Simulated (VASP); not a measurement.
```yaml
crystal:
  lattice:
    - [4.05326, 0.00000, 0.00000]
    - [-2.02663, 3.51023, 0.00000]
    - [0.00000, 0.00000, 3.79938]
  atoms:
    - { symbol: Tm, position: [0.00000, 0.00000, 0.00000] }
    - { symbol: P, position: [0.66667, 0.33333, 0.50000] }
    - { symbol: Pt, position: [0.33333, 0.66667, 0.50000] }
```

Level of theory: PBEsol GGA, VASP's PBE PAW potentials (set 64) (plane waves; VASP). Settings: 400 eV cut-off, 10×10×9 Γ-centred mesh, tetrahedra with Blöchl corrections, potentials Tm_3 P Pt.

The 4f electrons are frozen in the core of the lanthanide potential, so 4f levels and their magnetism are missing. The run gives a metal.

Question: The job: TmPPt (space group P-6m2), 3 atoms, PBEsol, static run, 400 eV, 10×10×9 Γ-centred mesh. Roughly how much core time does it take on a busy server core?

Answer: About 30 core-seconds (one run on a shared machine, a rough figure). It had 70 irreducible k-points, 16 bands, up to 1008 plane waves and 16 electronic steps.

The structure comes from a computed database's TmPPt entry (P-6m2); how it stands against other phases isn't given here. It was relaxed first.
